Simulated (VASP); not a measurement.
# SiC2F (P6/mmm) in VASP: notebook

The runs below take SiC2F through single point, relaxation of cell and atoms, with PBE.

All numbers are computed with VASP 6.6.1; they aren't measurements. Logs are shortened: lines on timing, memory, paths and dates and some standing lists are left out, and cuts for length are marked.

## Step 1: The cell of the first run

Symmetry: P6/mmm, No. 191, hexagonal system. The conventional cell has a = 3.745 Å, b = 3.745 Å, c = 3.934 Å, α = 90.00°, β = 90.00°, γ = 120.00°. Si (site symmetry 6/mmm) is surrounded by 2 F at 1.97 Å. C (site symmetry -6m2) is surrounded by 3 C at 2.16 Å and 3 F at 2.16 Å. F (site symmetry 6/mmm) has 2 Si at 1.97 Å and 6 C at 2.16 Å as nearest neighbours.

The cell was built by a generator and needn't be a form met in nature.

## Step 2: Single point, PBE (species swapped into the Na2LiN type (P6/mmm, No. 191))

Input file INCAR:

```
SYSTEM = SiC2F
PREC = Accurate ; ENCUT = 520
EDIFF = 1E-7 ; ISMEAR = 0
SIGMA = 0.1 ; LREAL = .False.
LASPH = .True. ; NELM = 100
ALGO = Fast ; ISIF = 2
LWAVE = .False. ; LCHARG = .False.
GGA = PE ; NBANDS = 18
```

Input file KPOINTS:

```
regular mesh
0
Gamma
  12 12 12
  0 0 0
```

Input file POSCAR:

```
SiC2F
1.0
    3.7454417622     -0.0000000029      0.0000000000
   -1.8727208786      3.2436477159      0.0000000000
    0.0000000000      0.0000000000      3.9342651917
Si C F
1 2 1
Direct
    0.0000000000      0.0000000000      0.5000000000
    0.3333333333      0.6666666667      0.0000000000
    0.6666666667      0.3333333333      0.0000000000
    0.0000000000      0.0000000000      0.0000000000
```

Potentials or basis: VASP PAW PBE potentials, release 64 (Si, C, F).

On the command line:

```console
$ cat potpaw_PBE.64/Si/POTCAR potpaw_PBE.64/C/POTCAR potpaw_PBE.64/F/POTCAR > POTCAR
$ mpirun -np 1 vasp_std > vasp.out
```

OUTCAR:

```text
SYSTEM = SiC2F
   PREC = Accurate
   ENCUT = 520
   EDIFF = 1E-7
   ISMEAR = 0
   LREAL = .False.
   LASPH = .True.
   NELM = 100
   ISIF = 2
   GGA = PE

 ion  position               nearest neighbor table
   1  0.000  0.000  0.500-   4 1.97   4 1.97
   2  0.333  0.667  0.000-
   3  0.667  0.333  0.000-
   4  0.000  0.000  0.000-   1 1.97   1 1.97

  LATTYP: Found a hexagonal cell.
 ALAT       =     3.7454417622
 C/A-ratio  =     1.0504141945

  Lattice vectors:

 A1 = (   3.7454417622,  -0.0000000029,   0.0000000000)
 A2 = (  -1.8727208786,   3.2436477159,   0.0000000000)
 A3 = (   0.0000000000,   0.0000000000,   3.9342651917)

Analysis of symmetry for initial positions (statically):
=====================================================================
 Subroutine PRICEL returns:
 Original cell was already a primitive cell.

 Routine SETGRP: Setting up the symmetry group for a
 hexagonal supercell.

 Subroutine GETGRP returns: Found 24 space group operations
 (whereof 24 operations were pure point group operations)
 out of a pool of 24 trial point group operations.

The static configuration has the point symmetry D_6h.

Analysis of symmetry for dynamics (positions and initial velocities):
=====================================================================
 Subroutine PRICEL returns:
 Original cell was already a primitive cell.

 Routine SETGRP: Setting up the symmetry group for a
 hexagonal supercell.

 Subroutine GETGRP returns: Found 24 space group operations
 (whereof 24 operations were pure point group operations)
 out of a pool of 24 trial point group operations.

The dynamic configuration has the point symmetry D_6h.

 Subroutine INISYM returns: Found 24 space group operations
 (whereof 24 operations are pure point group operations),
 and found     1 'primitive' translations

----------------------------------------------------------------------------------------

                                     Primitive cell

  volume of cell :      47.7970

  direct lattice vectors                    reciprocal lattice vectors
     3.745441762 -0.000000003  0.000000000     0.266991203  0.154147442  0.000000000
    -1.872720879  3.243647716  0.000000000     0.000000000  0.308294885  0.000000000
     0.000000000  0.000000000  3.934265192     0.000000000  0.000000000  0.254177070

  length of vectors
     3.745441762  3.745441762  3.934265192     0.308294885  0.308294885  0.254177070

  position of ions in fractional coordinates (direct lattice)
     0.000000000  0.000000000  0.500000000
     0.333333333  0.666666667  0.000000000
     0.666666667  0.333333333  0.000000000
     0.000000000  0.000000000  0.000000000

  ion indices of the primitive-cell ions
   primitive index   ion index
                 1           1
                 2           2
                 3           3
                 4           4

----------------------------------------------------------------------------------------

 KPOINTS: regular mesh

Automatic generation of k-mesh.
 Grid dimensions read from file:
 generate k-points for:   12   12   12

 Generating k-lattice:

  Cartesian coordinates                     Fractional coordinates (reciprocal lattice)
     0.022249267  0.012845620  0.000000000     0.083333333  0.000000000  0.000000000
     0.000000000  0.025691240  0.000000000     0.000000000  0.083333333  0.000000000
     0.000000000  0.000000000  0.021181423     0.000000000  0.000000000  0.083333333

  Length of vectors
     0.025691240  0.025691240  0.021181423

  Shift w.r.t. Gamma in fractional coordinates (k-lattice)
     0.000000000  0.000000000  0.000000000

 Subroutine IBZKPT returns following result:
 ===========================================

 Found    133 irreducible k-points:

 Following reciprocal coordinates:
            Coordinates               Weight
  0.000000  0.000000  0.000000      1.000000
  0.083333 -0.000000  0.000000      6.000000
  0.166667  0.000000  0.000000      6.000000
  0.250000  0.000000  0.000000      6.000000
  0.333333  0.000000  0.000000      6.000000
  0.416667 -0.000000  0.000000      6.000000
[... 16 lines left out ...]
  0.250000  0.000000  0.083333     12.000000
  0.333333  0.000000  0.083333     12.000000
 [... further k-points ...]
   k-points           NKPTS =    133   k-points in BZ     NKDIM =    133   number of bands    NBANDS=     18
   number of dos      NEDOS =    301   number of ions     NIONS =      4
   total plane-waves  NPLWV =  23520
   dimension x,y,z NGX =    28 NGY =   28 NGZ =   30
   dimension x,y,z NGXF=    56 NGYF=   56 NGZF=   60
   ions per type =               1   2   1
   NGX,Y,Z   is equivalent  to a cutoff of  12.43, 12.43, 12.68 a.u.
   NGXF,Y,Z  is equivalent  to a cutoff of  24.86, 24.86, 25.35 a.u.
 SYSTEM =  SiC2F
   PREC   = accura    normal or accurate (medium, high low for compatibility)
   ISTART =      0    job   : 0-new  1-cont  2-samecut
   ICHARG =      2    charge: 1-file 2-atom 10-const
   ISPIN  =      1    spin polarized calculation?
   LNONCOLLINEAR =      F non collinear calculations
   LSORBIT =      F    spin-orbit coupling
   LASPH  =      T    aspherical Exc in radial PAW
   ENCUT  =  520.0 eV  38.22 Ry    6.18 a.u.   6.96  6.96  7.32*2*pi/ulx,y,z
   NELM   =    100;   NELMIN=  2; NELMDL= -5     # of ELM steps
   EDIFF  = 0.1E-06   stopping-criterion for ELM
   LREAL  =      F    real-space projection
   EDIFFG = 0.1E-05   stopping-criterion for IOM
   NSW    =      0    number of steps for IOM
   IBRION =     -1    ionic relax: 0-MD 1-quasi-New 2-CG
   NFREE  =      0    steps in history (QN), initial steepest desc. (CG)
   ISIF   =      2    stress and relaxation
   ISYM   =      2    0-nonsym 1-usesym 2-fastsym
   POTIM  = 0.5000    time-step for ionic-motion
   TEBEG  =    0.0;   TEEND  =   0.0 temperature during run
   PSTRESS=    0.0 pullay stress
   NELECT =      19.0000    total number of electrons
   NUPDOWN=      -1.0000    fix difference up-down
   EMIN   =  10.00;   EMAX   =-10.00  energy-range for DOS
   EFERMI =   0.00;   METHOD = LEGACY
   ISMEAR =     0;   SIGMA  =   0.10  broadening in eV -4-tet -1-fermi 0-gaus
   EFERMI_NEDOS =   21; number of points for ismear=-14 and -15
   IALGO  =     68    algorithm
   IMIX   =      4    mixing-type and parameters
     AMIX     =   0.40;   BMIX     =  1.00
     AMIX_MAG =   1.60;   BMIX_MAG =  1.00
  volume/ion in A,a.u.               =      11.95        80.64
  Fermi-wavevector in a.u.,A,eV,Ry     =   1.203721  2.274703 19.714090  1.448945
  Thomas-Fermi vector in A             =   2.339467
   LORBIT       =      0    0 simple, 1 ext, 2 COOP (PROOUT), +10 PAW based schemes
   GGA     = PE    functional components
   LHFCALC =     F    Hartree Fock is set to
   AEXX    =    0.0000 exact exchange contribution
   IVDW    =     0    specifies the selected vdW correction
   LEPSILON=     F    determine dielectric tensor
   LRPA    =     F    only Hartree local field effects (RPA)
 non-spin polarized calculation
 RMM-DIIS sequential band-by-band and
 Gauss-broadening in eV      SIGMA  =   0.10
  energy-cutoff  :      520.00
  volume of cell :       47.80
 maximum number of plane-waves:      1306
 NGX is ok and might be reduce to    28
   NGX = 13   NGY = 13   NGZ = 15

 number of electron      19.0000005 magnetization

 Free energy of the ion-electron system (eV)
  ---------------------------------------------------
  ext. energy  EPLUGINS =         0.00000000
  ---------------------------------------------------
  free energy    TOTEN  =       -15.83356370 eV

  energy without entropy =      -15.82404431  energy(sigma->0) =      -15.82880401

 E-fermi :   4.8565     XC(G=0): -10.5441

 val. band max:        4.8476800935   @ k =   0.3333   0.0833   0.5000
 cond. band min:       4.8642674666   @ k =   0.1667   0.0833   0.2500
 fundamental gap:      0.0165873731
 Fermi energy:         4.8564645969

 k-point     1 :       0.0000    0.0000    0.0000
  band No.  band energies     occupation
      1     -20.6443      2.00000
      2      -6.8952      2.00000
      3      -4.1885      2.00000
      4      -2.2153      2.00000
      5      -2.2153      2.00000
      6      -0.4720      2.00000
[... 10 lines left out ...]
     17      14.1092      0.00000
     18      15.2615      0.00000

 k-point     2 :       0.0833   -0.0000    0.0000
  band No.  band energies     occupation
      1     -20.6363      2.00000
      2      -6.9239      2.00000
      3      -4.1657      2.00000
      4      -2.2995      2.00000
      5      -2.2309      2.00000
      6      -0.3858      2.00000
[... 10 lines left out ...]
     17      14.4075      0.00000
     18      15.0817      0.00000

 k-point     3 :       0.1667    0.0000    0.0000
  band No.  band energies     occupation
      1     -20.6143      2.00000
      2      -6.9963      2.00000
      3      -4.1027      2.00000
      4      -2.5086      2.00000
      5      -2.4106      2.00000
      6      -0.6348      2.00000
[... 10 lines left out ...]
     17      14.1654      0.00000
     18      15.6022      0.00000

 k-point     4 :       0.2500    0.0000    0.0000
  band No.  band energies     occupation
      1     -20.5841      2.00000
      2      -7.0824      2.00000
      3      -4.0145      2.00000
      4      -2.8839      2.00000
      5      -2.7570      2.00000
      6      -0.6383      2.00000
[... 375 lines left out ...]
      4      -2.5001      2.00000
      5      -2.3671      2.00000
      6      -0.5960      2.00000
[... 10 lines left out ...]
     17      14.2080      0.00000
     18      15.7248      0.00000

 k-point    23 :       0.2500    0.0000    0.0833
  band No.  band energies     occupation
      1     -20.5804      2.00000
      2      -7.0633      2.00000
      3      -4.1864      2.00000
      4      -2.8295      2.00000
      5      -2.7477      2.00000
      6      -0.5649      2.00000
[... 10 lines left out ...]
     17      13.6952      0.00000
     18      15.3803      0.00000

 k-point    24 :       0.3333    0.0000    0.0833
  band No.  band energies     occupation
      1     -20.5499      2.00000
      2      -7.1358      2.00000
      3      -4.1082      2.00000
      4      -3.3353      2.00000
      5      -2.9647      2.00000
      6      -0.2280      2.00000
[... 10 lines left out ...]
     17      13.2564      0.00000
     18      15.0275      0.00000

 [... further k-points ...]

------------------------ aborting loop because EDIFF is reached ----------------------------------------

  FORCE on cell =-STRESS in cart. coord.  units (eV):
  Direction    XX          YY          ZZ          XY          YZ          ZX
  --------------------------------------------------------------------------------------
  -------------------------------------------------------------------------------------
  Total       -0.0453845     -0.0453845      0.0627543      0.0000000     -0.0000000      0.0000000
  in kB       -1.5213109     -1.5213109      2.1035550      0.0000000     -0.0000000      0.0000000
  external PRESSURE =      -0.3130223 kB  Pullay stress =       0.0000000 kB

 VOLUME and BASIS-vectors are now :
 -----------------------------------------------------------------------------
  energy-cutoff  :      520.00
  volume of cell :       47.80
      direct lattice vectors                 reciprocal lattice vectors
     3.745441762 -0.000000003  0.000000000     0.266991203  0.154147442  0.000000000
    -1.872720879  3.243647716  0.000000000     0.000000000  0.308294885  0.000000000
     0.000000000  0.000000000  3.934265192     0.000000000  0.000000000  0.254177070

 POSITION                                       TOTAL-FORCE (eV/Angst)
 -----------------------------------------------------------------------------------
      0.00000      0.00000      1.96713        -0.000000      0.000000      0.000000
      0.00000      2.16243      0.00000        -0.000000      0.000000     -0.000000
      1.87272      1.08122      0.00000         0.000000      0.000000      0.000000
      0.00000      0.00000      0.00000        -0.000000      0.000000      0.000000
 -----------------------------------------------------------------------------------
    total drift:                               -0.000000      0.000000     -0.000000

  FREE ENERGIE OF THE ION-ELECTRON SYSTEM (eV)
  ---------------------------------------------------
  free  energy   TOTEN  =       -15.8335637022 eV

  energy  without entropy=      -15.8240443093  energy(sigma->0) =      -15.82880401
```

It took 41 s on 1 thread of Intel Xeon 6975P-C (Granite Rapids), shared host; peak memory 0.22 GiB.

What came out:

```
Free energy            : -15.8336 eV
Pressure               : 0.0 GPa
Band gap on the k mesh : none (metal or under the smearing width)
```

Stress tensor (GPa, compression positive):
```
-0.15  0.00  0.00
 0.00 -0.15  0.00
 0.00  0.00  0.21
```

Caveat: an odd number of electrons without spin polarisation forces a metal; a magnetic or distorted state may lie lower.

(Part 1 of 2 ends here.)
